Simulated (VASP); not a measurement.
Calculation: PBE GGA, VASP's PBE PAW potentials (set 64) (plane waves; VASP 6.6.1).

Input for VASP

File POSCAR:
```
RuSi
1
    4.7339371626     0.0000000000    -0.0000000000
   -0.0000000000     4.7339371626     0.0000000000
    0.0000000000    -0.0000000000     4.7339371626
Si Ru
4 4
Direct
  0.1622944074   0.3377055926   0.6622944074
  0.6622944074   0.1622944074   0.3377055926
  0.8377055926   0.8377055926   0.8377055926
  0.3377055926   0.6622944074   0.1622944074
  0.8709396241   0.6290603759   0.3709396241
  0.3709396241   0.8709396241   0.6290603759
  0.1290603759   0.1290603759   0.1290603759
  0.6290603759   0.3709396241   0.8709396241
```

### INCAR
```
! general
SYSTEM  = RuSi
PREC    = Accurate
ENCUT   = 400
LREAL   = .FALSE.
LASPH   = .TRUE.

! electronic loop
EDIFF   = 1E-6
NELM    = 100
ALGO    = Normal
LMAXMIX = 4

! smearing
ISMEAR  = 0
SIGMA   = 0.05

! functional
GGA     = PE

! ions
IBRION  = 2
NSW     = 60
ISIF    = 3
EDIFFG  = -0.02

! output
LWAVE   = .FALSE.
LCHARG  = .FALSE.
```

**KPOINTS**
```
Automatic mesh
0
Gamma
4 4 4
0 0 0
```

POTCAR, in this order: Si Ru_pv (PBE.64 set). Program: vasp_std.

Output

**OUTCAR**
```
 ion  position               nearest neighbor table
   1  0.162  0.338  0.662-   5 2.39   6 2.43   8 2.43   7 2.43   7 2.72   6 2.72   8 2.72   2 2.94
                             4 2.94   3 2.94   3 2.94   2 2.94   4 2.94
   2  0.662  0.162  0.338-   6 2.39   8 2.43   5 2.43   7 2.43   7 2.72   8 2.72   5 2.72   1 2.94
                             3 2.94   4 2.94   3 2.94   1 2.94   4 2.94
   3  0.838  0.838  0.838-   7 2.39   6 2.43   5 2.43   8 2.43   8 2.72   5 2.72   6 2.72   2 2.94
                             4 2.94   1 2.94   2 2.94   1 2.94   4 2.94
   4  0.338  0.662  0.162-   8 2.39   5 2.43   6 2.43   7 2.43   7 2.72   5 2.72   6 2.72   1 2.94
                             1 2.94   2 2.94   2 2.94   3 2.94   3 2.94
   5  0.871  0.629  0.371-   1 2.39   4 2.43   2 2.43   3 2.43   3 2.72   4 2.72   2 2.72   7 2.90
                             6 2.90   8 2.90   7 2.90   8 2.90   6 2.90
   6  0.371  0.871  0.629-   2 2.39   1 2.43   4 2.43   3 2.43   3 2.72   1 2.72   4 2.72   7 2.90
                             5 2.90   8 2.90   7 2.90   8 2.90   5 2.90
   7  0.129  0.129  0.129-   3 2.39   2 2.43   1 2.43   4 2.43   4 2.72   1 2.72   2 2.72   5 2.90
                             6 2.90   8 2.90   6 2.90   5 2.90   8 2.90
   8  0.629  0.371  0.871-   4 2.39   2 2.43   1 2.43   3 2.43   3 2.72   2 2.72   1 2.72   7 2.90
                             6 2.90   5 2.90   7 2.90   5 2.90   6 2.90
  LATTYP: Found a simple cubic cell.
 ALAT       =     4.7339371626
 Subroutine PRICEL returns:
 Original cell was already a primitive cell.
 Subroutine GETGRP returns: Found 12 space group operations
The static configuration has the point symmetry C_3 .
 The point group associated with its full space group is T   .
The dynamic configuration has the point symmetry C_3 .
 Subroutine INISYM returns: Found 12 space group operations
 Subroutine IBZKPT returns following result:
 Found     11 irreducible k-points:

 Following reciprocal coordinates:
            Coordinates               Weight
  0.000000  0.000000  0.000000      1.000000
  0.250000  0.000000  0.000000      6.000000
  0.500000  0.000000  0.000000      3.000000
  0.250000  0.250000  0.000000     12.000000
  0.500000  0.250000  0.000000      6.000000
 -0.250000  0.500000  0.000000      6.000000
  0.500000  0.500000  0.000000      3.000000
  0.250000  0.250000  0.250000      8.000000
  0.500000  0.250000  0.250000     12.000000
  0.500000  0.500000  0.250000      6.000000
  0.500000  0.500000  0.500000      1.000000
   k-points           NKPTS =     11   k-points in BZ     NKDIM =     11   number of bands    NBANDS=     43
   number of dos      NEDOS =    301   number of ions     NIONS =      8
   total plane-waves  NPLWV =  32768
   dimension x,y,z NGX =    32 NGY =   32 NGZ =   32
   dimension x,y,z NGXF=    64 NGYF=   64 NGZF=   64
   ions per type =               4   4
   PREC   = accura    normal or accurate (medium, high low for compatibility)
   ISTART =      0    job   : 0-new  1-cont  2-samecut
   ICHARG =      2    charge: 1-file 2-atom 10-const
   ISPIN  =      1    spin polarized calculation?
   LNONCOLLINEAR =      F non collinear calculations
   LSORBIT =      F    spin-orbit coupling
   INIWAV =      1    electr: 0-lowe 1-rand  2-diag
   ENCUT  =  400.0 eV  29.40 Ry    5.42 a.u.   7.72  7.72  7.72*2*pi/ulx,y,z
   NELM   =    100;   NELMIN=  2; NELMDL= -5     # of ELM steps
   EDIFF  = 0.1E-05   stopping-criterion for ELM
   LREAL  =      F    real-space projection
   NLSPLINE    = F    spline interpolate recip. space projectors
   LMAXMIX     =    4 max onsite mixed and CHGCAR
   VOSKOWN=      0    Vosko Wilk Nusair interpolation
   EDIFFG = -.2E-01   stopping-criterion for IOM
   NSW    =     60    number of steps for IOM
   NBLOCK =      1;   KBLOCK =     60    inner block; outer block
   IBRION =      2    ionic relax: 0-MD 1-quasi-New 2-CG
   NFREE  =      1    steps in history (QN), initial steepest desc. (CG)
   ISIF   =      3    stress and relaxation
   ISYM   =      2    0-nonsym 1-usesym 2-fastsym
   TEIN   =    0.0    initial temperature
   TEBEG  =    0.0;   TEEND  =   0.0 temperature during run
   SMASS  =  -3.00    Nose mass-parameter (am)
   PSTRESS=    0.0 pullay stress
   NELECT =      72.0000    total number of electrons
   EFERMI =   0.00;   METHOD = LEGACY
...
```

File OSZICAR:
```
       N       E                     dE             d eps       ncg     rms          rms(c)
DAV:   1     0.629575322613E+03    0.62958E+03   -0.35680E+04  1010   0.139E+03
DAV:   2    -0.328029445318E+02   -0.66238E+03   -0.64665E+03   986   0.439E+02
DAV:   3    -0.660097944244E+02   -0.33207E+02   -0.32527E+02  1180   0.871E+01
DAV:   4    -0.667661758034E+02   -0.75638E+00   -0.75334E+00  1140   0.117E+01
DAV:   5    -0.667789448762E+02   -0.12769E-01   -0.12763E-01  1192   0.164E+00    0.314E+01
DAV:   6    -0.642353715700E+02    0.25436E+01   -0.21995E+01  1063   0.265E+01    0.714E+00
DAV:   7    -0.637915044764E+02    0.44387E+00   -0.31131E+00  1069   0.964E+00    0.715E+00
DAV:   8    -0.636833176681E+02    0.10819E+00   -0.41057E-01  1027   0.353E+00    0.765E-01
DAV:   9    -0.636818669448E+02    0.14507E-02   -0.17821E-02  1190   0.651E-01    0.472E-01
DAV:  10    -0.636813448477E+02    0.52210E-03   -0.26548E-03  1062   0.329E-01    0.119E-01
DAV:  11    -0.636813235037E+02    0.21344E-04   -0.25888E-04  1100   0.881E-02    0.529E-02
DAV:  12    -0.636813229844E+02    0.51929E-06   -0.16783E-05  1097   0.231E-02    0.113E-02
DAV:  13    -0.636813197971E+02    0.31873E-05   -0.24726E-06   702   0.928E-03    0.432E-03
DAV:  14    -0.636813194235E+02    0.37357E-06   -0.27813E-07   536   0.288E-03
   1 F= -.63681319E+02 E0= -.63681299E+02  d E =-.636813E+02
       N       E                     dE             d eps       ncg     rms          rms(c)
DAV:   1    -0.636847378484E+02   -0.34181E-02   -0.20964E-01   983   0.468E+00    0.548E-01
DAV:   2    -0.636819239603E+02    0.28139E-02   -0.33474E-02   994   0.115E+00    0.147E-01
DAV:   3    -0.636816187918E+02    0.30517E-03   -0.17232E-03   986   0.242E-01    0.583E-02
DAV:   4    -0.636815873261E+02    0.31466E-04   -0.40066E-04  1053   0.858E-02    0.223E-02
DAV:   5    -0.636815886050E+02   -0.12789E-05   -0.16679E-05   976   0.194E-02    0.189E-02
DAV:   6    -0.636815945538E+02   -0.59488E-05   -0.26107E-06   797   0.880E-03    0.179E-03
DAV:   7    -0.636815947238E+02   -0.16997E-06   -0.23472E-07   521   0.242E-03
   2 F= -.63681595E+02 E0= -.63681577E+02  d E =-.275300E-03
       N       E                     dE             d eps       ncg     rms          rms(c)
DAV:   1    -0.636815951398E+02   -0.58599E-06   -0.28183E-05  1000   0.541E-02    0.642E-03
DAV:   2    -0.636815948733E+02    0.26649E-06   -0.46446E-06   791   0.135E-02
   3 F= -.63681595E+02 E0= -.63681578E+02  d E =-.275450E-03
       N       E                     dE             d eps       ncg     rms          rms(c)
DAV:   1    -0.636813077065E+02    0.28743E-03   -0.95609E-02  1112   0.353E+00    0.906E-02
DAV:   2    -0.636817924736E+02   -0.48477E-03   -0.64525E-03   952   0.537E-01    0.280E-02
DAV:   3    -0.636817918185E+02    0.65509E-06   -0.94198E-05  1155   0.568E-02    0.175E-02
DAV:   4    -0.636817885615E+02    0.32569E-05   -0.12361E-05  1031   0.167E-02    0.496E-03
DAV:   5    -0.636817879779E+02    0.58365E-06   -0.15372E-06   526   0.774E-03
   4 F= -.63681788E+02 E0= -.63681772E+02  d E =-.193105E-03
```

File OUTCAR:
```
------------------------ aborting loop because EDIFF is reached ----------------------------------------
  FORCE on cell =-STRESS in cart. coord.  units (eV):
  Direction    XX          YY          ZZ          XY          YZ          ZX
  --------------------------------------------------------------------------------------
  Total        0.0482459      0.0482459      0.0482459      0.0000000      0.0000000      0.0000000
  in kB        0.7297354      0.7297354      0.7297354      0.0000000      0.0000000      0.0000000
  external PRESSURE =       0.7297354 kB  Pullay stress =       0.0000000 kB
  volume of cell :      105.93
      direct lattice vectors                 reciprocal lattice vectors
     4.731531384  0.000000000  0.000000000     0.211348064  0.000000000  0.000000000
    -0.000000000  4.731531384  0.000000000    -0.000000000  0.211348064 -0.000000000
    -0.000000000  0.000000000  4.731531384     0.000000000  0.000000000  0.211348064
 POSITION                                       TOTAL-FORCE (eV/Angst)
 -----------------------------------------------------------------------------------
      0.76809      1.59768      3.13386        -0.006776      0.006776     -0.006776
      3.13386      0.76809      1.59768        -0.006776     -0.006776      0.006776
      3.96344      3.96344      3.96344         0.006776      0.006776      0.006776
      1.59768      3.13386      0.76809         0.006776     -0.006776     -0.006776
      4.11870      2.97859      1.75294        -0.008517      0.008517     -0.008517
      1.75294      4.11870      2.97859        -0.008517     -0.008517      0.008517
      0.61283      0.61283      0.61283         0.008517      0.008517      0.008517
      2.97859      1.75294      4.11870         0.008517     -0.008517     -0.008517
 -----------------------------------------------------------------------------------
    total drift:                                0.000000      0.000001      0.000000
  FREE ENERGIE OF THE ION-ELECTRON SYSTEM (eV)
  ---------------------------------------------------
  free  energy   TOTEN  =       -63.6817879779 eV

  energy  without entropy=      -63.6817563707  energy(sigma->0) =      -63.68177217

 reached required accuracy - stopping structural energy minimisation
```
(Selected blocks of OUTCAR.)

### CONTCAR
```
RuSi
   1.00000000000000
     4.7315313840525928    0.0000000000000000    0.0000000000000000
    -0.0000000000000000    4.7315313840525928    0.0000000000000000
    -0.0000000000000000    0.0000000000000000    4.7315313840525928
  Si              Ru
     4     4
Direct
     0.1623343233807271    0.3376656766192729    0.6623343233807271
     0.6623343233807271    0.1623343233807271    0.3376656766192729
     0.8376656766192729    0.8376656766192729    0.8376656766192729
     0.3376656766192729    0.6623343233807271    0.1623343233807271
     0.8704802812032005    0.6295197187967995    0.3704802812031934
     0.3704802812031934    0.8704802812032005    0.6295197187967995
     0.1295197187968066    0.1295197187968066    0.1295197187968066
     0.6295197187967995    0.3704802812031934    0.8704802812032005
```

**OUTCAR**
```
 val. band max:       12.0211521547   @ k =   0.2500   0.0000   0.0000

 cond. band min:      12.2552522678   @ k =   0.2500   0.2500   0.0000


 Fermi energy:        12.1346210502

 k-point     1 :       0.0000    0.0000    0.0000
  band No.  band energies     occupation
      1     -30.8932      2.00000
      2     -30.8932      2.00000
      3     -30.8932      2.00000
      4     -30.7255      2.00000
      5     -30.7026      2.00000
      6     -30.7026      2.00000
      7     -30.7026      2.00000
      8     -30.5535      2.00000
      9     -30.5535      2.00000
     10     -30.4945      2.00000
     11     -30.4945      2.00000
     12     -30.4945      2.00000
     13      -0.3472      2.00000
     14       3.7541      2.00000
     15       3.7541      2.00000
     16       3.7541      2.00000
     17       6.7085      2.00000
     18       6.7085      2.00000
     19       6.7085      2.00000
     20       7.5261      2.00000
     21       7.5963      2.00000
     22       7.5963      2.00000
     23       7.5963      2.00000
     24       8.4081      2.00000
     25       8.4081      2.00000
     26       8.4081      2.00000
     27       8.4123      2.00000
     28       8.4123      2.00000
     29       9.6829      2.00000
     30       9.6829      2.00000
     31       9.6829      2.00000
     32      11.5506      2.00000
     33      11.5506      2.00000
     34      11.5506      2.00000
     35      11.7311      2.00000
     36      11.7311      2.00000
     37      13.0360      0.00000
     38      13.0360      0.00000
     39      13.0360      0.00000
     40      15.1241      0.00000
     41      15.1241      0.00000
     42      15.1241      0.00000
     43      16.4449      0.00000

 k-point     2 :       0.2500    0.0000    0.0000
  band No.  band energies     occupation
      1     -30.9187      2.00000
      2     -30.9022      2.00000
      3     -30.8461      2.00000
      4     -30.7464      2.00000
      5     -30.7399      2.00000
...
```

The compound is RuSi in the B20 structure. This run relaxes it. Symmetry was kept, so distortions that lower it aren't found. The start is the result of an earlier pass.
